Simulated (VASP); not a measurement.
These are PBE GGA + U (Dudarev), VASP's PBE PAW potentials (set 64) (plane waves; VASP 6.6.1) values and carry that method's errors.

VASP input:

KPOINTS:
```
kpoints
0
gamma
  8 8 8
0 0 0
```

**POSCAR**
```
SrVO3
3.8970150
  1.0000000247   0.0000000000   0.0000000000
  0.0000000000   1.0000000247   0.0000000000
  0.0000000000   0.0000000000   1.0000000247
Sr V O
1 1 3
Cart
  0.0000000000   0.0000000000   0.0000000000
  0.5000000123   0.5000000123   0.5000000123
  0.5000000123   0.0000000000   0.5000000123
  0.0000000000   0.5000000123   0.5000000123
  0.5000000123   0.5000000123   0.0000000000
```

### INCAR
```
# general
SYSTEM   =SrVO3
PREC     =Accurate
ENCUT    =520   # plane-wave cut-off (eV)
LREAL    =.FALSE.   # projection in real space or not
LASPH    =.TRUE.   # aspherical one-centre terms

# electronic loop
EDIFF    =1E-6
NELM     =100
ALGO     =Normal
LMAXMIX  =4

# smearing
ISMEAR   =0   # Gaussian
SIGMA    =0.05   # width (eV)

# functional
GGA      =PE

# spin
ISPIN    =2   # spin-polarised

# DFT+U
LDAU     =.TRUE.
LDAUTYPE =2   # Dudarev
LDAUL    =-1 2 -1
LDAUU    =0 3.25 0
LDAUJ    =0 0 0
LDAUPRINT=1

# ions
ISIF     =2

# output
LWAVE    =.FALSE.
LCHARG   =.FALSE.
LORBIT   =11   # lm-projected
```

POTCAR, in this order: Sr_sv V_sv O (PBE.64 set). Program: vasp_std. The INCAR's line for the spin-polarised start is left out here.

Output of the run:

File OUTCAR:
```
 ion  position               nearest neighbor table
   1  0.000  0.000  0.000-   3 2.76   4 2.76   5 2.76   3 2.76   4 2.76   4 2.76   5 2.76   4 2.76
                             3 2.76   5 2.76   3 2.76   5 2.76   2 3.37   2 3.37   2 3.37   2 3.37
   2  0.500  0.500  0.500-   3 1.95   4 1.95   5 1.95   5 1.95   3 1.95   4 1.95   1 3.37   1 3.37
                             1 3.37   1 3.37   1 3.37   1 3.37   1 3.37   1 3.37
   3  0.500  0.000  0.500-   2 1.95   2 1.95   1 2.76   1 2.76   1 2.76   1 2.76
   4  0.000  0.500  0.500-   2 1.95   2 1.95   1 2.76   1 2.76   1 2.76   1 2.76
   5  0.500  0.500  0.000-   2 1.95   2 1.95   1 2.76   1 2.76   1 2.76   1 2.76
  LATTYP: Found a simple cubic cell.
 ALAT       =     3.8970150961
 Subroutine PRICEL returns:
 Original cell was already a primitive cell.
 Subroutine GETGRP returns: Found 48 space group operations
The static configuration has the point symmetry O_h .
The dynamic configuration has the point symmetry O_h .
The overall configuration has the point symmetry O_h .
 Subroutine INISYM returns: Found 48 space group operations
 Subroutine IBZKPT returns following result:
 Found     35 irreducible k-points:

 Following reciprocal coordinates:
            Coordinates               Weight
  0.000000  0.000000  0.000000      1.000000
  0.125000  0.000000  0.000000      6.000000
  0.250000  0.000000  0.000000      6.000000
...
```

**OSZICAR**
```
       N       E                     dE             d eps       ncg     rms          rms(c)
DAV:   1     0.449371998317E+03    0.44937E+03   -0.23867E+04  3500   0.171E+03
DAV:   2    -0.208649438362E+02   -0.47024E+03   -0.46359E+03  4512   0.471E+02
DAV:   3    -0.464343544534E+02   -0.25569E+02   -0.25482E+02  3671   0.121E+02
DAV:   4    -0.472422050252E+02   -0.80785E+00   -0.80546E+00  6258   0.185E+01
DAV:   5    -0.472481576886E+02   -0.59527E-02   -0.54066E-02  4237   0.129E+00    0.354E+01
DAV:   6    -0.371203789602E+02    0.10128E+02   -0.95921E+01  4660   0.726E+01    0.173E+01
DAV:   7    -0.366132817892E+02    0.50710E+00   -0.24341E+01  4469   0.428E+01    0.146E+01
DAV:   8    -0.361427719316E+02    0.47051E+00   -0.24010E+00  4238   0.139E+01    0.464E+00
DAV:   9    -0.361803962417E+02   -0.37624E-01   -0.29195E-01  4634   0.405E+00    0.190E+00
DAV:  10    -0.361532080693E+02    0.27188E-01   -0.10714E-01  3956   0.355E+00    0.546E-01
DAV:  11    -0.361542349876E+02   -0.10269E-02   -0.70726E-03  4497   0.673E-01    0.256E-01
DAV:  12    -0.361542453302E+02   -0.10343E-04   -0.57073E-03  4011   0.507E-01    0.185E-01
DAV:  13    -0.361541590125E+02    0.86318E-04   -0.14144E-03  4440   0.361E-01    0.791E-02
DAV:  14    -0.361541346042E+02    0.24408E-04   -0.20949E-04  3983   0.129E-01    0.411E-02
DAV:  15    -0.361541271029E+02    0.75013E-05   -0.20052E-05  4580   0.385E-02    0.156E-02
DAV:  16    -0.361541266015E+02    0.50145E-06   -0.43139E-06  3130   0.185E-02
   1 F= -.36154127E+02 E0= -.36153747E+02  d E =-.759176E-03  mag=     1.0000
```

**OUTCAR**
```
------------------------ aborting loop because EDIFF is reached ----------------------------------------
  FORCE on cell =-STRESS in cart. coord.  units (eV):
  Direction    XX          YY          ZZ          XY          YZ          ZX
  --------------------------------------------------------------------------------------
  Total        0.0386696      0.0386696      0.0386696     -0.0000000     -0.0000000     -0.0000000
  in kB        1.0468477      1.0468477      1.0468477     -0.0000000     -0.0000000     -0.0000000
  external PRESSURE =       1.0468477 kB  Pullay stress =       0.0000000 kB
  volume of cell :       59.18
      direct lattice vectors                 reciprocal lattice vectors
     3.897015096  0.000000000  0.000000000     0.256606653  0.000000000  0.000000000
     0.000000000  3.897015096  0.000000000     0.000000000  0.256606653  0.000000000
     0.000000000  0.000000000  3.897015096     0.000000000  0.000000000  0.256606653
 POSITION                                       TOTAL-FORCE (eV/Angst)
 -----------------------------------------------------------------------------------
      0.00000      0.00000      0.00000         0.000000      0.000000      0.000000
      1.94851      1.94851      1.94851         0.000000      0.000000      0.000000
      1.94851      0.00000      1.94851         0.000000      0.000000      0.000000
      0.00000      1.94851      1.94851         0.000000      0.000000      0.000000
      1.94851      1.94851      0.00000         0.000000      0.000000      0.000000
 -----------------------------------------------------------------------------------
    total drift:                                0.000000      0.000000     -0.000000
  FREE ENERGIE OF THE ION-ELECTRON SYSTEM (eV)
  ---------------------------------------------------
  free  energy   TOTEN  =       -36.1541266015 eV

  energy  without entropy=      -36.1533674259  energy(sigma->0) =      -36.15374701

 total charge

# of ion       s       p       d       tot
------------------------------------------
    1        1.998   5.795   0.201   7.994
    2        2.277   6.327   2.802  11.406
    3        1.562   3.477   0.000   5.039
    4        1.562   3.477   0.000   5.039
    5        1.562   3.477   0.000   5.039
--------------------------------------------------
tot          8.961  22.552   3.004  34.517

 magnetization (x)

# of ion       s       p       d       tot
------------------------------------------
    1       -0.001  -0.002   0.001  -0.001
    2        0.009   0.010   1.110   1.130
    3       -0.002  -0.057   0.000  -0.059
    4       -0.002  -0.057   0.000  -0.059
    5       -0.002  -0.057   0.000  -0.059
--------------------------------------------------
tot          0.003  -0.163   1.111   0.951
```
(Selected blocks of OUTCAR.)

The run has a spin-polarised start. Other spin orders were not tried in this run.

The structure comes from a computed database's SrVO3 entry (Pm-3m); how it stands against other phases isn't given here. It was relaxed first. A gapless solution with U can be a metastable orbital state.
